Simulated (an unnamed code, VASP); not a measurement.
# SrAuO2 in two plane-wave programs, part 2 of 2

Aim: how closely do two programs agree when they are given the same cell, functional and k mesh? The cell is generated by rule, not measured, and may not be a known phase. The cell is taken from a series of runs on this material, whose earlier steps may have relaxed, scaled, displaced or heated it; both programs get it as it stands.

VASP 6.6.1 and the unnamed code.

So far: The starting structure; the unnamed code: relaxation of cell and atoms, LDA; VASP: relaxation of cell and atoms, LDA.

### Step 3. VASP: relaxation of cell and atoms, LDA (continued)

Level of this step: VASP Kohn-Sham DFT of a periodic cell, LDA, VASP PAW LDA potentials, recommended; plane waves and PAW (Sr_sv, Au, O); invented cell (VASP).

Numbers of over 12 decimals in the logs are rounded to 6 here.

From OUTCAR (step 3):

```text
 ion  position               nearest neighbor table
   1  0.500  0.500  0.500-   3 2.79   4 2.79   3 2.79   4 2.79   3 2.79   3 2.79   4 2.79   4 2.79
                             2 3.57   2 3.57   2 3.57   2 3.57   2 3.57   2 3.57   2 3.57   2 3.57
   2  0.000  0.000  0.000-   3 2.23   4 2.23   4 2.23   3 2.23   1 3.57   1 3.57   1 3.57   1 3.57
                             1 3.57   1 3.57   1 3.57   1 3.57
   3  0.500  0.000  0.000-   2 2.23   2 2.23   1 2.79   1 2.79   1 2.79   1 2.79
   4  0.000  0.500  0.000-   2 2.23   2 2.23   1 2.79   1 2.79   1 2.79   1 2.79

----------------------------------------------------------------------------------------

  volume of cell :      66.6369

  direct lattice vectors                    reciprocal lattice vectors
     4.460000000  0.000000000  0.000000000     0.224215247  0.000000000  0.000000000
     0.000000000  4.460000000  0.000000000     0.000000000  0.224215247  0.000000000
     0.000000000  0.000000000  3.350000000     0.000000000  0.000000000  0.298507463

 Following reciprocal coordinates:
            Coordinates               Weight
  0.000000  0.000000  0.000000      1.000000
  0.166667  0.000000  0.000000      4.000000
  0.333333  0.000000  0.000000      4.000000
  0.500000  0.000000  0.000000      2.000000
  0.166667  0.166667  0.000000      4.000000
  0.333333  0.166667  0.000000      8.000000
  0.500000  0.166667  0.000000      4.000000
  0.333333  0.333333  0.000000      4.000000
  0.500000  0.333333  0.000000      4.000000
  0.500000  0.500000  0.000000      1.000000
  0.000000  0.000000  0.166667      2.000000
  0.166667  0.000000  0.166667      8.000000
  0.333333  0.000000  0.166667      8.000000
  0.500000  0.000000  0.166667      4.000000
  0.166667  0.166667  0.166667      8.000000
  0.333333  0.166667  0.166667     16.000000
[...]
band No.  band energies     occupation
      1     -28.6467      2.00000
      2     -13.3511      2.00000
      3     -12.7661      2.00000
      4     -10.8263      2.00000
      5     -10.6259      2.00000
      6     -10.3193      2.00000
      7      -0.8442      2.00000
      8      -0.7350      2.00000
      9      -0.0613      2.00000
     10       0.2954      2.00000
     11       0.6499      2.00000
     12       0.7829      2.00000
     13       2.2514      2.00000
     14       2.5560      2.00000
     15       3.0359      2.00000
     16       3.0926      2.00000
     17       4.6316      2.00000
     18       7.2063      0.00000
     19       9.5084      0.00000
     20      10.8511      0.00000

 k-point    16 :       0.3333    0.1667    0.1667
  band No.  band energies     occupation
      1     -28.6401      2.00000
      2     -13.3288      2.00000
      3     -12.7861      2.00000
      4     -10.8044      2.00000
      5     -10.4539      2.00000
      6     -10.2410      2.00000
      7      -2.2806      2.00000
      8      -0.8100      2.00000
      9      -0.5601      2.00000
     10       0.1223      2.00000
     11       0.4887      2.00000
     12       0.6996      2.00000
     13       2.1525      2.00000
     14       2.9063      2.00000
     15       3.4026      2.00000
     16       3.8026      2.00000
     17       5.3336      1.18583
     18       8.6429      0.00000
     19       9.9379      0.00000
     20      10.4463      0.00000

 k-point    17 :       0.5000    0.1667    0.1667
  band No.  band energies     occupation
      1     -28.6368      2.00000
      2     -13.3673      2.00000
      3     -12.7279      2.00000
      4     -10.7914      2.00000
      5     -10.3673      2.00000
      6     -10.2132      2.00000
      7      -2.8840      2.00000
      8      -0.8033      2.00000
      9      -0.7586      2.00000
     10      -0.0221      2.00000
     11       0.5181      2.00000
     12       0.6827      2.00000
     13       2.0856      2.00000
     14       2.8566      2.00000
     15       3.7654      2.00000
     16       4.1413      2.00000
     17       5.4362      0.01712
     18       9.6421      0.00000
     19       9.8056      0.00000
     20      10.6383      0.00000

 k-point    18 :       0.3333    0.3333    0.1667
  band No.  band energies     occupation
      1     -28.6339      2.00000
      2     -13.1548      2.00000
      3     -12.9637      2.00000
      4     -10.7561      2.00000
      5     -10.2751      2.00000
      6     -10.1737      2.00000
      7      -2.3868      2.00000
      8      -2.2501      2.00000
      9      -1.1099      2.00000
     10       0.1236      2.00000
     11       0.1290      2.00000
     12       0.5439      2.00000
     13       2.7003      2.00000
     14       3.5093      2.00000
     15       3.7025      2.00000
     16       3.8284      2.00000
     17       7.0418      0.00000
     18       9.2238      0.00000
     19      10.0024      0.00000
     20      10.6585      0.00000

 [... further k-points ...]

------------------------ aborting loop because EDIFF is reached ----------------------------------------

  FORCE on cell =-STRESS in cart. coord.  units (eV):
  Direction    XX          YY          ZZ          XY          YZ          ZX
  --------------------------------------------------------------------------------------
  augment    84.24177    84.24177    87.85979     0.00000    -0.00000    -0.00000
  -------------------------------------------------------------------------------------
  Total       -0.0195764     -0.0195764      0.0098792      0.0000000     -0.0000000      0.0000000
  in kB       -0.5474505     -0.5474505      0.2762685      0.0000000     -0.0000000      0.0000000
  external PRESSURE =      -0.2728775 kB  Pullay stress =       0.0000000 kB

 VOLUME and BASIS-vectors are now :
 -----------------------------------------------------------------------------
  energy-cutoff  :      600.00
  volume of cell :       57.29
      direct lattice vectors                 reciprocal lattice vectors
     4.164270856  0.000000000  0.000000000     0.240138078  0.000000000  0.000000000
     0.000000000  4.164270856  0.000000000     0.000000000  0.240138078  0.000000000
     0.000000000  0.000000000  3.303858141     0.000000000  0.000000000  0.302676434

 POSITION                                       TOTAL-FORCE (eV/Angst)
 -----------------------------------------------------------------------------------
      2.08214      2.08214      1.65193         0.000000      0.000000      0.000000
      0.00000      0.00000      0.00000         0.000000      0.000000      0.000000
      2.08214      0.00000      0.00000         0.000000      0.000000      0.000000
      0.00000      2.08214      0.00000         0.000000      0.000000      0.000000
 -----------------------------------------------------------------------------------
    total drift:                                0.000000      0.000000     -0.000000

  FREE ENERGIE OF THE ION-ELECTRON SYSTEM (eV)
  ---------------------------------------------------
  free  energy   TOTEN  =       -23.8336220653 eV

  energy  without entropy=      -23.8309376364  energy(sigma->0) =      -23.83227985

 reached required accuracy - stopping structural energy minimisation

[... 6 further parts left out ...]
```

CONTCAR:

```
SrAuO2
   1.00000000000000
     4.1642708561955804    0.0000000000000000    0.0000000000000000
     0.0000000000000000    4.1642708561955804    0.0000000000000000
     0.0000000000000000    0.0000000000000000    3.3038581407257257
  Sr              Au              O
     1     1     2
Direct
     0.5000000000000000    0.5000000000000000    0.5000000000000000
     0.0000000000000000    0.0000000000000000    0.0000000000000000
     0.5000000000000000    0.0000000000000000    0.0000000000000000
     0.0000000000000000    0.5000000000000000    0.0000000000000000
```

### Step 4. Side by side

Known differences besides the potentials themselves: the two LDA forms differ slightly; the data sets hold 41 valence electrons in the unnamed code (on its default PAW (the set named soft_2) files) and 33 in VASP; the cutoff is 420 eV in the unnamed code and 600 eV in VASP; VASP's log shows a relativistic correction to its local exchange, the unnamed code's none; the unnamed code adds a Pulay correction to the stress that steers its cell, VASP none. Total energies have different zeros and are not compared.

Both answers:

```
                                         quantity  unnamed  VASP  difference
                                      volume (Å³)   57.04  57.29     -0.44 %
edge a after relaxation, in the typed setting (Å)   4.158  4.164     -0.15 %
edge c after relaxation, in the typed setting (Å)   3.300  3.304     -0.13 %
```

### Step 5. Outcome

| Item | Value |
| --- | --- |
| difference in volume (relaxation of cell and atoms, LDA) | -0.44 % |

**Reading.** The difference in volume is -0.44 % (relaxation of cell and atoms, LDA), within the 1.2 % picked in this series as the mark of a large difference, as far as the stopping tolerances let one tell. The data sets hold unlike numbers of valence electrons (41 in the unnamed code and 33 in VASP), so part of the differences may come from the potentials. Such differences can come from data sets, numerical settings and the points named under the comparisons, not from the functional's error against experiment.

Wall times of the underlying runs (cell relaxation, LDA, SrAuO2, 4 atoms, k-mesh 6×6×6), on shared hosts:

| program | cutoff | hardware | wall time |
| --- | --- | --- | --- |
| VASP | 600 eV | 1 MPI rank of an x86-64 processor (model not recorded) | not given |
| unnamed code | 420 eV | 4 threads of Arm Neoverse V2 | 6.7 s |

[Lines on the potential files, build, host, timing and source positions are cut from VASP's logs without a mark.]

[Logs are printed without paths, hosts, clocks, repeated set-up lines and the standing remarks that a program may print on its own settings, such as how far it seeks lower states.]

[Hosts, paths, dates, database ids (printed as entryN), source tags and the programs' standing remarks are cut or masked in the printed files.]

[VASP runs that did not converge can be left out without a line of their own.]
